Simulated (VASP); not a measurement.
Wanted: the native input for a VASP 6.6.1 run.

```yaml
Task: single point
Functional: PBE
Potentials_or_basis: VASP PAW PBE potentials, release 64 (I, Ce, Bi_d)
Cutoff: 520 eV
k_mesh: 3 × 3 × 3, shifted
Occupations: fermi-dirac, width 0.1 eV
Spin: no spin polarisation
Dipole_correction: no
Further_INCAR_settings: ALGO = Fast; EDIFF = 1e-06; NBANDS = 40
```

The structure of CeBi2I3 lies in POSCAR:

```
CeBi2I3
1.0
    5.9837150000      0.9511360000      0.1040960000
   -0.8345660000      6.5474000000     -1.1103700000
    0.4781670000      0.0865420000      6.8991280000
I Ce Bi
3 1 2
Direct
    0.5754790000      0.4943640000      0.7422470000
    0.0361420000      0.1725330000      0.7710370000
    0.0843140000      0.6405430000      0.5933700000
    0.5828990000      0.9489700000      0.4512970000
    0.1219610000      0.8252210000      0.0877100000
    0.3322330000      0.3490670000      0.1661920000
```

The cell was built by a generator and needn't be a form met in nature.

The input as run:

INCAR

```
SYSTEM = CeBi2I3
ALGO = Fast ; EDIFF = 1E-6
ENCUT = 520 ; GGA = PE
ISIF = 2 ; ISMEAR = -1
LASPH = .True. ; LCHARG = .False.
LREAL = .False. ; LWAVE = .False.
NBANDS = 40 ; NELM = 100
PREC = Accurate ; SIGMA = 0.1
```

KPOINTS

```
Automatic mesh
0
Gamma
  3 3 3
  0 0.5 0.5
```

Potentials or basis: VASP PAW PBE potentials, release 64 (I, Ce, Bi_d).

Command:

```bash
$ cat potpaw_PBE.64/I/POTCAR potpaw_PBE.64/Ce/POTCAR potpaw_PBE.64/Bi_d/POTCAR > POTCAR
$ mpirun -np 1 vasp_std > vasp.out
```

It gave:

```yaml
Pressure: -2.9 GPa
Largest_force: 1.710 eV/Å
Band_gap_on_the_k_mesh: none (metal or under the smearing width)
```

Caveat: spin-orbit coupling is left out, which moves the levels of the heavy elements; an odd number of electrons without spin polarisation forces a metal; a magnetic or distorted state may lie lower; the run has no spin polarisation; without U or exact exchange the f levels are misplaced, which can close gaps and shift moments and volumes.

It took 10 min on 1 thread of Intel(R) Xeon(R) Platinum 8259CL CPU @ 2.50GHz (Skylake/Cascade Lake), on a shared host, peak memory 0.45 GiB.
